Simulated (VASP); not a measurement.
Write the native input for VASP 6.6.1 that does the following.

| Item | Value |
| --- | --- |
| Task | relaxation of cell and atoms |
| Functional | PBE |
| Potentials or basis | VASP PAW PBE potentials, release 64 (Hf_pv, Ge_d) |
| Cutoff | 520 eV |
| k mesh | 7 × 7 × 5 |
| Occupations | gaussian, width 0.15 eV |
| Spin | no spin polarisation |
| Further INCAR settings | PREC = Normal; ALGO = Fast; EDIFF = 0.0001; IBRION = 2; EDIFFG = -0.08; NSW = 24; ISIF = 3 |

The structure of HfGe lies in POSCAR:

```
HfGe
1.0
    3.3792508100      0.0000000000      0.0000000000
   -1.6896254000      2.9265170500      0.0000000000
    0.0000000000      0.0000000000      4.6923829100
Hf Ge
1 1
Direct
    0.0000000000      0.0000000000      0.5000000000
    0.0000000000      0.0000000000      0.0000000000
```

The cell was built by a generator and needn't be a form met in nature.

These files were run (other wordings do the same):

INCAR

```
SYSTEM = HfGe
PREC     = Normal         ! precision mode
ENCUT    = 520            ! plane-wave cutoff, eV
EDIFF    = 1E-4           ! SCF threshold, eV
ISMEAR   = 0              ! smearing method
SIGMA    = 0.15           ! smearing width, eV
LREAL    = .False.        ! projectors in reciprocal space
LASPH    = .True.         ! aspherical terms in the spheres
NELM     = 60             ! most SCF steps
ALGO     = Fast           ! electronic algorithm
ISIF     = 3              ! what is computed and relaxed
LWAVE    = .False.        ! write WAVECAR
LCHARG   = .False.        ! write CHGCAR
GGA      = PE             ! functional
IBRION   = 2              ! ionic algorithm
NSW      = 24             ! ionic steps
EDIFFG   = -0.08          ! ionic threshold
```

KPOINTS

```
Automatic mesh
0
Gamma
  7 7 5
  0 0 0
```

Potentials or basis: VASP PAW PBE potentials, release 64 (Hf_pv, Ge_d).

Run with:

```sh
$ cat potpaw_PBE.64/Hf_pv/POTCAR potpaw_PBE.64/Ge_d/POTCAR > POTCAR
$ mpirun -np 1 vasp_std > vasp.out
```

It gave:

The relaxed volume is 21.90 Å³/atom. The relaxed cell is a = 3.048 Å, b = 3.048 Å, c = 5.444 Å, α = 90.00°, β = 90.00°, γ = 120.00°, the space group after relaxing (to 0.05 Å) is P6/mmm (No. 191) and the energy gained by relaxing is 864.4 meV/atom. The ionic steps are 11, the pressure after relaxing is 0.2 GPa and the band gap on the k mesh is none (metal or under the smearing width).

It took 86 s on 1 thread of Intel(R) Xeon(R) Platinum 8259CL CPU @ 2.50GHz (Skylake/Cascade Lake), with other jobs on the host, peak memory 0.15 GiB.
